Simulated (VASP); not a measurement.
Data:

```xyz
80
Lattice="0.0000 9.5407 9.5407 9.5407 0.0000 9.5407 9.5407 9.5407 0.0000" Properties=species:S:1:pos:R:3 pbc="T T T"
Mg     1.5901     1.5901     1.5901
Mg     4.7704     4.7704     4.7704
Mg     4.7704     4.7704     1.5901
Mg     7.9506     7.9506     4.7704
Mg     7.9506     7.9506     1.5901
Mg    11.1308    11.1308     4.7704
Mg     4.7704     1.5901     4.7704
Mg     7.9506     4.7704     7.9506
Mg     7.9506     4.7704     4.7704
Mg    11.0884     7.9828     4.7294
Mg    14.3111    11.1308     7.9506
Mg     7.9506     1.5901     7.9506
Mg    11.1308     4.7704    11.1308
Mg    11.1636     4.8174     7.9661
Mg    14.3111     7.9506    11.1308
Mg    14.2820     7.9731     7.9149
Mg    17.4913    11.1308    11.1308
Mg     1.5901     4.7704     4.7704
Mg     4.7704     7.9506     7.9506
Mg     4.7704     7.9506     4.7704
Mg     7.9506    11.1308     7.9506
Mg     7.9506    11.1308     4.7704
Mg    11.1308    14.3111     7.9506
Mg     4.7704     4.7704     7.9506
Mg     7.9506     7.9506    11.1308
Mg     7.9884     7.9018     7.9760
Mg    11.1308    11.1308    11.1308
Mg    11.0922    11.1202     7.9661
Mg    14.3111    14.3111    11.1308
Mg     7.9506     4.7704    11.1308
Mg    11.1308     7.9506    14.3111
Mg    11.1408     7.9867    11.1641
Mg    14.3111    11.1308    14.3111
Mg    14.3111    11.1308    11.1308
Mg    17.4913    14.3111    14.3111
Mg     1.5901     7.9506     7.9506
Mg     4.7704    11.1308    11.1308
Mg     4.7704    11.1308     7.9506
Mg     7.9506    14.3111    11.1308
Mg     7.9506    14.3111     7.9506
Mg    11.1308    17.4913    11.1308
Mg     4.7704     7.9506    11.1308
Mg     7.9506    11.1308    14.3111
Mg     7.9506    11.1308    11.1308
Mg    11.1308    14.3111    14.3111
Mg    11.1308    14.3111    11.1308
Mg    14.3111    17.4913    14.3111
Mg     7.9506     7.9506    14.3111
Mg    11.1308    11.1308    17.4913
Mg    11.1308    11.1308    14.3111
Mg    14.3111    14.3111    17.4913
Mg    14.3111    14.3111    14.3111
Mg    17.4913    17.4913    17.4913
Si     0.0000     0.0000     0.0000
Si     3.1802     3.1802     0.0000
Si     6.3605     6.3605     0.0000
Si     3.1802     0.0000     3.1802
Si     6.3605     3.1802     3.1802
Si     9.5407     6.3605     3.1802
Si     6.3605     0.0000     6.3605
Si     9.5407     3.1802     6.3605
Si    12.7614    15.8959    15.9413
Si     0.0000     3.1802     3.1802
Si     3.1802     6.3605     3.1802
Si     6.3605     9.5407     3.1802
Si     3.1802     3.1802     6.3605
Si     6.3605     6.3605     6.3605
Si     9.5286     9.5849     6.3226
Si     6.3605     3.1802     9.5407
Si     9.5397     6.3808     9.5131
Si    12.7414     9.5067     9.5859
Si     0.0000     6.3605     6.3605
Si     3.1802     9.5407     6.3605
Si    15.9012    12.7210    15.9012
Si     3.1802     6.3605     9.5407
Si     6.3605     9.5407     9.5407
Si     9.5407    12.7210     9.5407
Si     6.3605     6.3605    12.7210
Si     9.5407     9.5407    12.7210
Si    12.7210    12.7210    12.7210
```
Cell charge -1.

Method: PBE GGA, VASP's PBE PAW potentials (set 64) (plane waves; VASP 6.6.1). Numerical set-up: PREC = Normal, LREAL = Auto, ISYM = 0, NELECT = 215.0, EDIFF = 1E-5, 400 eV cut-off, 1×1×1 Γ-centred mesh, Gaussian smearing of 0.050 eV, potentials Mg Si. The cell's moment is fixed (NUPDOWN = 1).

The cell is charged, with a uniform compensating background. The supercell is sampled at Γ alone, which is coarse: total energies, pressure and levels can be off, energies of defects by several tenths of an eV. The run has a spin-polarised start.

Question: The ions are relaxed. What does this cell relax into?

Answer: 
```xyz
80
Lattice="0.0000 9.5407 9.5407 9.5407 0.0000 9.5407 9.5407 9.5407 0.0000" Properties=species:S:1:pos:R:3 pbc="T T T"
Mg     1.5996     1.5971     1.5927
Mg     4.7761     4.7639     4.7692
Mg     4.7644     4.7788     1.5832
Mg     7.9559     7.9868     4.7735
Mg     7.9454     7.9427     1.5932
Mg    11.0951    11.1276     4.7725
Mg     4.7622     1.5825     4.7771
Mg     7.9572     4.7779     7.9883
Mg     7.9595     4.7786     4.7774
Mg    11.1307     7.9538     4.9596
Mg    14.3060    11.1256     7.9883
Mg     7.9465     1.5971     7.9401
Mg    11.0962     4.7774    11.1260
Mg    11.1322     4.9655     7.9505
Mg    14.3064     7.9870    11.1282
Mg    14.1193     7.9536     7.9517
Mg    17.4981    11.1248    11.1234
Mg     1.5996     4.7662     4.7668
Mg     4.8161     7.9496     7.9504
Mg     4.7764     7.9408     4.7671
Mg     7.9560    11.1272     7.9131
Mg     7.9371    11.1449     4.7562
Mg    11.1312    14.2649     7.9518
Mg     4.7768     4.7639     7.9421
Mg     7.9572     7.9173    11.1266
Mg     8.1419     7.9522     7.9506
Mg    11.1658    11.1271    11.1279
Mg    11.1298    10.9391     7.9513
Mg    14.3048    14.3178    11.1242
Mg     7.9405     4.7613    11.1426
Mg    11.1307     7.9519    14.2681
Mg    11.1315     7.9528    10.9468
Mg    14.3047    11.1241    14.3191
Mg    14.3226    11.1447    11.1453
Mg    17.4988    14.3195    14.3169
Mg     1.5900     7.9508     7.9516
Mg     4.7747    11.1362    11.1340
Mg     4.7763    11.1376     7.9610
Mg     7.9457    14.3081    11.1347
Mg     7.9442    14.3065     7.9610
Mg    11.1311    17.4927    11.1753
Mg     4.7757     7.9608    11.1342
Mg     7.9461    11.1378    14.3094
Mg     7.9571    11.1241    11.1253
Mg    11.1673    14.3202    14.3159
Mg    11.1207    14.3064    11.1361
Mg    14.3059    17.4589    14.3151
Mg     7.9449     7.9623    14.3073
Mg    11.1308    11.1787    17.4926
Mg    11.1217    11.1389    14.3094
Mg    14.3062    14.3186    17.4542
Mg    14.3247    14.3013    14.2980
Mg    17.4454    17.4925    17.4913
Si     9.5420     9.5404    19.0790
Si    12.7182     3.2004     9.5379
Si    15.8844     6.3648     9.5384
Si    12.7173     9.5397     3.1940
Si     6.3602     3.1809     3.1819
Si     9.5433     6.3654     3.1957
Si    15.8827     9.5397     6.3648
Si     9.5442     3.2011     6.3654
Si    12.8084    15.8180    15.8133
Si     0.0080     3.1818     3.1779
Si    12.7196     6.3624    12.7068
Si     6.3607     9.5340     3.1798
Si    12.7191    12.7021     6.3637
Si     6.3796     6.3623     6.3631
Si     9.4515     9.6301     6.2716
Si     6.3625     3.1799     9.5343
Si     9.4571     6.2772     9.6296
Si    12.8071     9.6285     9.6313
Si     9.5410    15.9033     6.3634
Si     3.1791     9.5402     6.3648
Si     6.3599    12.7226     6.3682
Si     3.1786     6.3610     9.5396
Si     6.3794     9.5385     9.5368
Si     9.5431    12.7019     9.5381
Si     6.3609     6.3714    12.7206
Si     9.5440     9.5402    12.7076
Si    12.7123    12.7234    12.7230
```
Cell charge -1. The cell ends with 1.00 μB, on the first 30 sites 0.00 0.00 0.00 0.00 0.00 0.00 0.00 0.00 0.00 0.00 0.00 0.00 0.00 0.00 0.00 0.00 0.00 0.00 0.00 0.00 0.00 0.00 0.00 0.00 0.00 0.00 0.00 0.00 0.00 0.00 μB.

Question: How much energy does the relaxation gain?

Answer: The energy (σ→0) changes by -6.8 meV/atom, in 10 ionic steps.

| step | E(σ→0) (eV) | max force (eV/Å) | pressure (GPa) | volume (Å³) |
|---|---|---|---|---|
| 1 | -220.2638 | 0.734 | 0.61 | 1736.90 |
| 2 | -220.4736 | 0.565 | 0.63 | 1736.90 |
| 3 | -220.6526 | 0.261 | 0.70 | 1736.90 |
| 4 | -220.7079 | 0.203 | 0.69 | 1736.90 |
| 5 | -220.7740 | 0.130 | 0.68 | 1736.90 |
| 6 | -220.7953 | 0.066 | 0.67 | 1736.90 |
| 7 | -220.7992 | 0.052 | 0.67 | 1736.90 |
| 8 | -220.8053 | 0.040 | 0.67 | 1736.90 |
| 9 | -220.8070 | 0.038 | 0.67 | 1736.90 |
| 10 | -220.8081 | 0.012 | 0.67 | 1736.90 |

The cell is a supercell of antifluorite Mg2Si, the compound's ordinary phase, with one Mg vacancy in charge state -1. The atoms around the vacancy start slightly displaced from their lattice sites, so the energy gain includes undoing that. The lattice is held fixed.
